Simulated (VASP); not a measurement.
VASP ran on this input.

**POSCAR**
```
LiH
1
    0.0000000000     2.0400000000     2.0400000000
    2.0400000000     0.0000000000     2.0400000000
    2.0400000000     2.0400000000     0.0000000000
Li H
1 1
Direct
 -0.0171568627   0.0171568627   0.0416666667
  0.5000000000   0.5000000000   0.5000000000
```

**INCAR**
```
SYSTEM = LiH
PREC = Accurate
ENCUT = 520
EDIFF = 1E-6
NELM = 100
ALGO = Normal
LREAL = .FALSE.
LASPH = .TRUE.
ISMEAR = 0
SIGMA = 0.05
GGA = PE
LWAVE = .FALSE.
LCHARG = .FALSE.
ISIF = 2
IBRION = 2
NSW = 2
EDIFFG = -0.01
```

**KPOINTS**
```
Automatic mesh
0
Gamma
8 8 8
0 0 0
```

POTCAR, in this order: Li_sv H (PBE.64 set). Program: vasp_std.

Problem. Does this input run properly? What does VASP do?

Solution. There is a fault: NSW is too small for the relaxation to finish. Convergence was not reached. Against the sound run, the energy per atom (σ→0) rises by 0.003 eV/atom; the pressure goes up by 0.19 GPa; the band gap increases by 0.01 eV.

### standard output
```
 POSCAR found type information on POSCAR LiH
 POSCAR found :  2 types and       2 ions
 Reading from existing POTCAR
 Reading from existing POTCAR
 LDA part: xc-table for (Slater+PW92), standard interpolation
 POSCAR, INCAR and KPOINTS ok, starting setup
 WAVECAR not read
 entering main loop
       N       E                     dE             d eps       ncg     rms          rms(c)
DAV:   1    -0.990700541158E+00   -0.99070E+00   -0.14180E+03  1824   0.594E+02
DAV:   2    -0.619328557045E+01   -0.52026E+01   -0.51146E+01  2490   0.667E+01
DAV:   3    -0.635357910843E+01   -0.16029E+00   -0.16029E+00  2100   0.118E+01
DAV:   4    -0.635671937389E+01   -0.31403E-02   -0.31403E-02  2472   0.142E+00
DAV:   5    -0.635674206203E+01   -0.22688E-04   -0.22688E-04  2178   0.945E-02    0.286E+00
DAV:   6    -0.617203847496E+01    0.18470E+00   -0.16221E-01  1980   0.181E+00    0.143E+00
DAV:   7    -0.611188326658E+01    0.60155E-01   -0.21092E-01  2484   0.231E+00    0.226E-01
DAV:   8    -0.611387150615E+01   -0.19882E-02   -0.52295E-03  2166   0.621E-01    0.453E-02
DAV:   9    -0.611382677304E+01    0.44733E-04   -0.23417E-04  2604   0.919E-02    0.841E-03
DAV:  10    -0.611382262062E+01    0.41524E-05   -0.65099E-06  2052   0.240E-02    0.336E-03
DAV:  11    -0.611382210641E+01    0.51421E-06   -0.58238E-07  1362   0.477E-03
   1 F= -.61138221E+01 E0= -.61138221E+01  d E =-.611382E+01
 bond charge predicted
       N       E                     dE             d eps       ncg     rms          rms(c)
DAV:   1    -0.611529089200E+01   -0.14683E-02   -0.17695E-01  1800   0.466E+00    0.359E-02
DAV:   2    -0.611533331331E+01   -0.42421E-04   -0.53875E-04  1890   0.261E-01    0.224E-02
DAV:   3    -0.611532513931E+01    0.81740E-05   -0.10730E-05  2610   0.250E-02    0.171E-03
DAV:   4    -0.611532544096E+01   -0.30165E-06   -0.94379E-08  1710   0.282E-03
   2 F= -.61153254E+01 E0= -.61153254E+01  d E =-.150333E-02
 ZBRENT: can't locate minimum, use default step
 trial-energy change:   -0.001503  1 .order   -0.001504   -0.001592   -0.001416
```

File OUTCAR:
```
------------------------ aborting loop because EDIFF is reached ----------------------------------------
  FORCE on cell =-STRESS in cart. coord.  units (eV):
  Direction    XX          YY          ZZ          XY          YZ          ZX
  --------------------------------------------------------------------------------------
  Total       -0.1352912     -0.2125412     -0.2291179     -0.0031499      0.0000000      0.0000000
  in kB      -12.7661412    -20.0554893    -21.6196732     -0.2972260      0.0000000      0.0000000
  external PRESSURE =     -18.1471012 kB  Pullay stress =       0.0000000 kB
  volume of cell :       16.98
      direct lattice vectors                 reciprocal lattice vectors
     0.000000000  2.040000000  2.040000000    -0.245098039  0.245098039  0.245098039
     2.040000000  0.000000000  2.040000000     0.245098039 -0.245098039  0.245098039
     2.040000000  2.040000000  0.000000000     0.245098039  0.245098039 -0.245098039
  FREE ENERGIE OF THE ION-ELECTRON SYSTEM (eV)
  ---------------------------------------------------
  free  energy   TOTEN  =        -6.1153254410 eV

  energy  without entropy=       -6.1153254410  energy(sigma->0) =       -6.11532544
```
(Selected blocks of OUTCAR.)

To mend it, set NSW = 40.

The mended run (PBE GGA, plane waves, VASP's PBE PAW potentials (set 64)) converges, and its OSZICAR ends with
```
   4 F= -.61217794E+01 E0= -.61217794E+01  d E =-.795729E-02
```

The compound is LiH in the rock salt structure. In the starting cell atoms are displaced from their ideal sites.
